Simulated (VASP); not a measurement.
VASP runs on SiC (space group P6_3mc) share one base input (revPBE GGA, plane waves, VASP's PBE PAW potentials (set 64)) and change the settings named in each case.

### INCAR
```
ALGO=Normal
EDIFF=1E-6
ENCUT=400
GGA=RE
ISIF=2
ISMEAR=-1
LASPH=T
LCHARG=F
LREAL=F
LWAVE=F
NELM=100
PREC=Accurate
SIGMA=0.1
SYSTEM=SiC
```

### KPOINTS
```
Regular mesh
0
G
 10 10 3
0 0 0
```

File POSCAR:
```
SiC
1
    3.1313380000     0.0000000000     0.0000000000
   -1.5656690000     2.7118190000     0.0000000000
    0.0000000000     0.0000000000    10.2511990000
Si C
4 4
Direct
  0.0000000000   0.0000000000   0.0000000000
  0.0000000000   0.0000000000   0.5000000000
  0.6666670000   0.3333330000   0.7501800000
  0.3333330000   0.6666670000   0.2501800000
  0.0000000000   0.0000000000   0.8121600000
  0.0000000000   0.0000000000   0.3121600000
  0.6666670000   0.3333330000   0.5632900000
  0.3333330000   0.6666670000   0.0632900000
```

POTCAR, in this order: Si C (PBE.64 set). Program: vasp_std.

```tsv
change	E(σ→0) (eV/atom)	pressure (GPa)	−TS (eV)
base run	-7.2242	-6.17	0.0000
EDIFF = 1E-09, ENCUT = 560, KPOINTS 14×14×5 Γ-centred mesh	-7.2212	[?]	0.0000
GGA removed, KPOINTS 4×4×4 Γ-centred mesh, POTCAR Si C (LDA.64 set)	-8.2599	-14.70	0.0000
ENCUT = 200, SIGMA = 0.136, KPOINTS 8×8×8 Γ-centred mesh	-7.2821	-28.93	-0.0001
ENCUT = 200, SIGMA = 0.5, KPOINTS 4×4×4 Γ-centred mesh	-7.2362	-28.65	-0.3904
EDIFF = 1E-03, ENCUT = 280, ISMEAR = 1, SIGMA = 0.2, KPOINTS 8×8×8 Γ-centred mesh	-7.2232	-15.09	0.0022
ENCUT = 240, GGA removed, SIGMA = 0.136, KPOINTS 6×6×6 Γ-centred mesh, POTCAR Si C (LDA.64 set)	-8.3009	-30.86	-0.0002
AEXX = 0.2, AGGAC = 0.81, AGGAX = 0.72, ALDAC = 0.19, GGA = B3, HFRCUT = -1, ISYM = 3, LHFCALC = .TRUE., PRECFOCK = Fast, KPOINTS 2×2×2 Γ-centred mesh	-8.4136	-50.79	0.0000
AEXX = 0.25, GGA = PE, HFSCREEN = 0.2, ISYM = 3, LHFCALC = .TRUE., PRECFOCK = Fast, KPOINTS 3×3×3 Γ-centred mesh	-8.5980	-12.61	0.0000
```

Task: What belongs in the gaps?

Result: 
- EDIFF = 1E-09, ENCUT = 560, KPOINTS 14×14×5 Γ-centred mesh, pressure (GPa): -5.27

Energies of different potentials or functionals have different zeros.  At 400 eV the pressure can carry a Pulay error, and at 200 to 280 eV this error is large. The B3LYP pressure comes from a 2×2×2 mesh, far too coarse for a hybrid's stress here, and does not show what the functional itself gives.

Left out are runs that ran out of time, are held back, or changed the cell or the kind of run, fixed moments of cells without a moment, rows past the twelfth, gaps on odd meshes, pressures of charged cells and columns that move by less than the noise.

The structure was generated: SiC was put into an ordered model structure, which need not be its known phase. The cell was not relaxed at this level, its lattice was scaled by up to 2.5 %.
